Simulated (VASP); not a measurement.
# LiNi8 in VASP: single point with PBE

Aim: the single point of LiNi8 with PBE.

All numbers are computed with VASP 6.6.1; they aren't measurements. Logs are shortened: lines on timing, memory, paths and dates and some standing lists are left out, and cuts for length are marked.

## 1. The cell of the first run

The cell holds a slab with vacuum, 18 atoms: a = 4.978 Å, b = 4.978 Å, c = 26.224 Å, α = 90.00°, β = 90.00°, γ = 60.00°.

## 2. Single point, PBE, collinear spin, ferromagnetic start

Contents of INCAR:

```
SYSTEM = LiNi8
PREC = Accurate ; ENCUT = 520
EDIFF = 1E-6 ; ISMEAR = -1
SIGMA = 0.1 ; LREAL = Auto
LASPH = .TRUE. ; NELM = 150
ALGO = Normal ; ISIF = 2
LWAVE = .FALSE. ; LCHARG = .TRUE.
ISPIN = 2 ; MAGMOM = 0.7 0.72 0.72 0.7 0.7 0.72 0.72 0.7 0.7 0.72 0.72 0.7 0.7 0.72 0.72 0.7 0 0
LORBIT = 11 ; LMAXMIX = 4
LDIPOL = .TRUE. ; IDIPOL = 3
DIPOL = 0.5 0.5 0.481 ; GGA = PE
LVHAR = .TRUE. ; LVACPOTAV = .TRUE.
NBANDS = 102 ; KPAR = 4
```

Contents of KPOINTS:

```
Automatic mesh
0
G
  6 6 1
  0 0 0
```

Contents of POSCAR:

```
LiNi8
1.0
    4.9780317395      0.0000000000      0.0000000000
    2.4890158698      4.3111019473      0.0000000000
    0.0000000000      0.0000000000     26.2244640224
Ni Li
16 2
Direct
    0.0000000000      0.0000000000      0.3431909988
    0.1666666667      0.1666666667      0.4206863079
    0.3313249491      0.3373501018      0.4989967649
    0.0016358901     -0.0032717803      0.5721864652
    0.0000000000      0.5000000000      0.3431909988
    0.1666666667      0.6666666667      0.4206863079
    0.3347749206      0.8304501588      0.4970842933
    0.0006118582      0.4987762835      0.5791052886
    0.5000000000      0.0000000000      0.3431909988
    0.6666666667      0.1666666667      0.4206863079
    0.8313249491      0.3373501018      0.4989967649
    0.5016358901     -0.0032717803      0.5721864652
    0.5000000000      0.5000000000      0.3431909988
    0.6666666667      0.6666666667      0.4206863079
    0.8347749206      0.8304501588      0.4970842933
    0.5006118582      0.4987762835      0.5791052886
    0.2417159573      0.0165680853      0.6495807915
    0.7417159573      0.0165680853      0.6495807915
```

Potentials or basis: VASP PAW PBE potentials, release 64 (Ni, Li_sv).

The run is started by

```sh
$ cat potpaw_PBE.64/Ni/POTCAR potpaw_PBE.64/Li_sv/POTCAR > POTCAR
$ mpirun -np 4 vasp_std > vasp.out
```

OUTCAR:

```text
SYSTEM = LiNi8
   PREC = Accurate
   ENCUT = 520
   EDIFF = 1E-6
   ISMEAR = -1
   LREAL = Auto
   LASPH = .TRUE.
   NELM = 150
   ISIF = 2
   ISPIN = 2
   LORBIT = 11
   GGA = PE

 ion  position               nearest neighbor table
   1  0.000  0.000  0.343-  10 2.49   6 2.49   2 2.49   9 2.49   9 2.49  13 2.49  13 2.49   5 2.49
                             5 2.49
   2  0.167  0.167  0.421-   7 2.47   9 2.49   5 2.49   1 2.49  10 2.49  10 2.49  14 2.49  14 2.49
                             6 2.49   6 2.49   3 2.51  11 2.51
   3  0.331  0.337  0.499-  12 2.42  15 2.46   7 2.46  11 2.49  11 2.49   6 2.50   2 2.51  10 2.51
                            15 2.52   7 2.52  16 2.54   8 2.54
   4  0.002  0.997  0.572-  18 2.38  17 2.38  11 2.42  15 2.44   7 2.44  16 2.49   8 2.49  12 2.49
                            12 2.49  16 2.50   8 2.50
   5  0.000  0.500  0.343-  14 2.49   2 2.49   6 2.49  13 2.49  13 2.49   9 2.49   9 2.49   1 2.49
                             1 2.49
   6  0.167  0.667  0.421-   7 2.46  15 2.46  13 2.49   1 2.49   5 2.49  14 2.49  14 2.49  10 2.49
                            10 2.49   2 2.49   2 2.49   3 2.50
   7  0.335  0.830  0.497-  12 2.44   4 2.44   6 2.46  14 2.46  11 2.46   3 2.46   2 2.47  15 2.49
                            15 2.49  11 2.52   3 2.52  16 2.58
   8  0.001  0.499  0.579-  12 2.49   4 2.49  16 2.49  16 2.49  12 2.50   4 2.50  11 2.54   3 2.54
                            15 2.58  17 2.78
   9  0.500  0.000  0.343-   2 2.49  14 2.49  10 2.49   1 2.49   1 2.49   5 2.49   5 2.49  13 2.49
                            13 2.49
  10  0.667  0.167  0.421-  15 2.47   1 2.49  13 2.49   9 2.49   2 2.49   2 2.49   6 2.49   6 2.49
                            14 2.49  14 2.49  11 2.51   3 2.51
  11  0.831  0.337  0.499-   4 2.42   7 2.46  15 2.46   3 2.49   3 2.49  14 2.50  10 2.51   2 2.51
                             7 2.52  15 2.52   8 2.54  16 2.54
  12  0.502  0.997  0.572-  17 2.38  18 2.38   3 2.42   7 2.44  15 2.44   8 2.49  16 2.49   4 2.49
                             4 2.49   8 2.50  16 2.50
  13  0.500  0.500  0.343-   6 2.49  10 2.49  14 2.49   5 2.49   5 2.49   1 2.49   1 2.49   9 2.49
                             9 2.49
  14  0.667  0.667  0.421-  15 2.46   7 2.46   5 2.49   9 2.49  13 2.49   6 2.49   6 2.49   2 2.49
                             2 2.49  10 2.49  10 2.49  11 2.50
  15  0.835  0.830  0.497-   4 2.44  12 2.44  14 2.46   6 2.46   3 2.46  11 2.46  10 2.47   7 2.49
                             7 2.49   3 2.52  11 2.52   8 2.58
  16  0.501  0.499  0.579-   4 2.49  12 2.49   8 2.49   8 2.49   4 2.50  12 2.50   3 2.54  11 2.54
                             7 2.58  18 2.78
  17  0.242  0.017  0.650-  12 2.38   4 2.38  18 2.49  18 2.49   8 2.78
  18  0.742  0.017  0.650-   4 2.38  12 2.38  17 2.49  17 2.49  16 2.78

  LATTYP: Found a hexagonal cell.
 ALAT       =     4.9780317396
 C/A-ratio  =     5.2680387339

  Lattice vectors:

 A1 = (  -2.4890158698,  -4.3111019473,   0.0000000000)
 A2 = (   4.9780317395,   0.0000000000,   0.0000000000)
 A3 = (   0.0000000000,   0.0000000000,  26.2244640224)

Analysis of symmetry for initial positions (statically):
=====================================================================
 Subroutine PRICEL returns following result:

  LATTYP: Found a simple orthorhombic cell.
 ALAT       =     2.4890158698
 B/A-ratio  =     1.7320508076
 C/A-ratio  =    10.5360774679
[... 12 lines left out ...]
 Subroutine GETGRP returns: Found  2 space group operations
 (whereof  2 operations were pure point group operations)
 out of a pool of 24 trial point group operations.

The static configuration has the point symmetry C_1h.

Analysis of symmetry for dynamics (positions and initial velocities):
=====================================================================
 Subroutine PRICEL returns following result:

  LATTYP: Found a simple orthorhombic cell.
 ALAT       =     2.4890158698
 B/A-ratio  =     1.7320508076
 C/A-ratio  =    10.5360774679
[... 12 lines left out ...]
 Subroutine GETGRP returns: Found  2 space group operations
 (whereof  2 operations were pure point group operations)
 out of a pool of 24 trial point group operations.

The dynamic configuration has the point symmetry C_1h.

Analysis of structural, dynamic, and magnetic symmetry:
=====================================================================
 Subroutine PRICEL returns following result:

  LATTYP: Found a simple orthorhombic cell.
 ALAT       =     2.4890158698
 B/A-ratio  =     1.7320508076
 C/A-ratio  =    10.5360774679
[... 12 lines left out ...]
 Subroutine GETGRP returns: Found  2 space group operations
 (whereof  2 operations were pure point group operations)
 out of a pool of 24 trial point group operations.

The overall configuration has the point symmetry C_1h.

 Subroutine INISYM returns: Found  2 space group operations
 (whereof  2 operations are pure point group operations),
 and found     2 'primitive' translations

----------------------------------------------------------------------------------------

                                     Primitive cell

  volume of cell :     281.3990

[... 97 lines left out ...]
   ISYM   =      2    0-nonsym 1-usesym 2-fastsym
   POTIM  = 0.5000    time-step for ionic-motion
   TEBEG  =    0.0;   TEEND  =   0.0 temperature during run
   PSTRESS=    0.0 pullay stress
   NELECT =     166.0000    total number of electrons
   NUPDOWN=      -1.0000    fix difference up-down
   EMIN   =  10.00;   EMAX   =-10.00  energy-range for DOS
   EFERMI =   0.00;   METHOD = LEGACY
   ISMEAR =    -1;   SIGMA  =   0.10  broadening in eV -4-tet -1-fermi 0-gaus
   EFERMI_NEDOS =   21; number of points for ismear=-14 and -15
   IALGO  =     38    algorithm
   IMIX   =      4    mixing-type and parameters
     AMIX     =   0.40;   BMIX     =  1.00
     AMIX_MAG =   1.60;   BMIX_MAG =  1.00
  volume/ion in A,a.u.               =      31.27       211.00
  Fermi-wavevector in a.u.,A,eV,Ry     =   1.089749  2.059328 16.157652  1.187554
  Thomas-Fermi vector in A             =   2.225959
   LORBIT       =     11    0 simple, 1 ext, 2 COOP (PROOUT), +10 PAW based schemes
   GGA     = PE    functional components
   LHFCALC =     F    Hartree Fock is set to
   AEXX    =    0.0000 exact exchange contribution
   IVDW    =     0    specifies the selected vdW correction
   LEPSILON=     F    determine dielectric tensor
   LRPA    =     F    only Hartree local field effects (RPA)
 spin polarized calculation
  energy-cutoff  :      520.00
  volume of cell :      562.80
 maximum number of plane-waves:     15205
 NGX is ok and might be reduce to    40
   NGX = 19   NGY = 19   NGZ = 97

 dipolmoment           0.000000      0.000000      0.065266 electrons x Angstroem

 number of electron     166.0000006 magnetization      10.0033111

 number of electron     166.0000007 magnetization       9.3268443

 dipolmoment           0.000000      0.000000     -0.280111 electrons x Angstroem

 Free energy of the ion-electron system (eV)
  ---------------------------------------------------
  ext. energy  EPLUGINS =         0.00000000
  ---------------------------------------------------
  free energy    TOTEN  =       -87.62327354 eV

  energy without entropy =      -86.65499945  energy(sigma->0) =      -87.13913649

 E-fermi :   0.5411     XC(G=0):  -5.3191

 val. band max:        0.5264826977   @ k =  -0.3333   0.3333   0.0000
 cond. band min:       0.5505715139   @ k =   0.0000   0.0000   0.0000
 fundamental gap:      0.0240888161
 Fermi energy:         0.5410709666

 spin component 1

 k-point     1 :       0.0000    0.0000    0.0000
  band No.  band energies     occupation
      1     -46.2718      1.00000
      2     -46.2200      1.00000
      3      -7.9716      1.00000
      4      -6.6765      1.00000
      5      -5.0898      1.00000
      6      -4.3059      1.00000
[... 1263 lines left out ...]
     94       2.1069      0.00000
     95       2.8719      0.00000
 Fermi energy:         0.5410709666

 spin component 2

 k-point     1 :       0.0000    0.0000    0.0000
  band No.  band energies     occupation
      1     -46.2813      1.00000
      2     -46.2294      1.00000
      3      -8.0029      1.00000
      4      -6.7027      1.00000
      5      -5.0494      1.00000
      6      -3.9980      1.00000
[... 1263 lines left out ...]
     94       2.3552      0.00000
     95       3.1023      0.00000
 [bands above 95 left out]

------------------------ aborting loop because EDIFF is reached ----------------------------------------

  FORCE on cell =-STRESS in cart. coord.  units (eV):
  Direction    XX          YY          ZZ          XY          YZ          ZX
  --------------------------------------------------------------------------------------
  -------------------------------------------------------------------------------------
  Total       -2.3105202     -7.5907274     -1.3366232     -0.0000000     -0.0205883     -0.0000000
  in kB       -6.5776048    -21.6093350     -3.8051082     -0.0000000     -0.0586109     -0.0000000
  external PRESSURE =     -10.6640160 kB  Pullay stress =       0.0000000 kB

 VOLUME and BASIS-vectors are now :
 -----------------------------------------------------------------------------
  energy-cutoff  :      520.00
  volume of cell :      562.80
      direct lattice vectors                 reciprocal lattice vectors
     4.978031740  0.000000000  0.000000000     0.200882608 -0.115979628  0.000000000
     2.489015870  4.311101947  0.000000000     0.000000000  0.231959256  0.000000000
     0.000000000  0.000000000 26.224464022     0.000000000  0.000000000  0.038132333

 POSITION                                       TOTAL-FORCE (eV/Angst)
 -----------------------------------------------------------------------------------
      0.00000      0.00000      9.00000         0.000000      0.004710      0.154705
      1.24451      0.71852     11.03227         0.000000      0.049391     -0.065476
      2.48902      1.45435     13.08592        -0.000000     -0.001856     -0.000032
      2.48902      4.29700     15.00528         0.000000      0.002478     -0.008478
      1.24451      2.15555      9.00000        -0.000000     -0.004323      0.157222
      2.48902      2.87407     11.03227        -0.000000     -0.046203     -0.245494
[... 10 lines left out ...]
      1.24451      0.07143     17.03491        -0.000000     -0.000963     -0.000107
      3.73352      0.07143     17.03491        -0.000000     -0.000963     -0.000107
 -----------------------------------------------------------------------------------
    total drift:                                0.000003     -0.001337      0.004507

  FREE ENERGIE OF THE ION-ELECTRON SYSTEM (eV)
  ---------------------------------------------------
  free  energy   TOTEN  =       -87.6232735442 eV

  energy  without entropy=      -86.6549994454  energy(sigma->0) =      -87.13913649

 vacuum level on the upper side and lower side of the slab         3.228         5.591

 total charge

# of ion       s       p       d       tot
------------------------------------------
    1        0.487   0.380   8.303   9.170
    2        0.491   0.491   8.310   9.292
    3        0.490   0.486   8.315   9.290
    4        0.519   0.458   8.340   9.317
    5        0.487   0.379   8.304   9.171
    6        0.495   0.497   8.314   9.306
[... 10 lines left out ...]
   17        2.038   0.055   0.000   2.093
   18        2.038   0.055   0.000   2.093
--------------------------------------------------
tot         11.957   7.278 133.016 152.250

 magnetization (x)

# of ion       s       p       d       tot
------------------------------------------
    1       -0.006  -0.023   0.695   0.666
    2       -0.007  -0.025   0.702   0.671
    3       -0.006  -0.022   0.656   0.628
    4       -0.006  -0.023   0.419   0.390
    5       -0.006  -0.023   0.692   0.663
    6       -0.006  -0.024   0.697   0.666
[... 10 lines left out ...]
   17       -0.001  -0.004   0.000  -0.005
   18       -0.001  -0.004   0.000  -0.005
--------------------------------------------------
tot         -0.095  -0.369  10.063   9.599
```

Wall time 27 min (4 MPI ranks of AMD EPYC 9R45 (Zen 5), shared host); peak memory 1.6 GiB.

Results:

```
Free energy                                           : -87.6233 eV
Largest force                                         : 0.250 eV/Å
Net moment                                            : 9.33 μB per cell
Site moments                                          : Ni +0.67, +0.63, +0.39, +0.66, +0.61, +0.51 (each value once); Li -0.01 μB
Valence electrons inside the program's atomic spheres : Ni 9.17, 9.29, 9.32, 9.31, 9.16 (each value once); Li 2.09
```

Forces on the atoms (eV/Å):
```
Ni   0.000  0.005  0.155
Ni   0.000  0.049 -0.065
Ni   0.000 -0.002  0.000
Ni   0.000  0.002 -0.008
Ni   0.000 -0.004  0.157
Ni   0.000 -0.046 -0.245
Ni   0.000 -0.001  0.000
Ni   0.000 -0.002  0.007
Ni   0.000  0.005  0.155
Ni   0.000  0.049 -0.065
Ni   0.000 -0.002  0.000
Ni   0.000  0.002 -0.008
Ni   0.000 -0.004  0.157
Ni   0.000 -0.046 -0.245
Ni   0.000 -0.001  0.000
Ni   0.000 -0.002  0.007
Li   0.000 -0.001  0.000
Li   0.000 -0.001  0.000
```

Caveat: the cutoff is under 1.25 times the usual one of these potentials, so pressure, stress and relaxed cells hold a basis-set (Pulay) error.
